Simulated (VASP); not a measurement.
Here is the system:

```
CELL_PARAMETERS angstrom
      0.00000     3.19198     3.19198
      3.19198     0.00000     3.19198
      3.19198     3.19198     0.00000
ATOMIC_POSITIONS crystal
  K  0.00000 0.00000 0.00000
  Cl 0.50000 0.50000 0.50000
```

The numbers are results of PBE GGA, VASP's PBE PAW potentials (set 64) (plane waves; VASP), not measurements. Numerical set-up: 480 eV cut-off, 8×8×8 Γ-centred mesh, Gaussian smearing of 0.050 eV, potentials K_sv Cl.

Stress in GPa, positive for a compressed cell; the cube axes lie along x, y and z, and the ions stay on their sites.

```csv
strain,σxx,σyy,σzz
none,-0.02,-0.02,-0.02
"εyy = -1.5 %, εzz = -1.5 %",0.18,0.70,0.70
εzz = -1.0 %,0.04,0.04,0.37
"εyy = +1.5 %, εzz = +1.5 %",-0.20,-0.59,-0.59
```

Question: Fit C11 and C12 to these rows, and predict the stress for εyy = -3.0 %, εzz = -3.0 %.

Answer: Least squares on Δσ_i = −C11 ε_i − C12 (ε_j + ε_k) over all components shown gives C11 = 37 GPa and C12 = 6 GPa, and so σxx, σyy, σzz = 0.35, 1.28, 1.28 GPa. The run gave 0.38, 1.60, 1.60 GPa; the difference holds the non-linear terms and numerical noise.

Left out are shears, moved atoms, failed runs and, from the fit, strains over 2.5 %.

The compound is KCl in the rock salt structure.
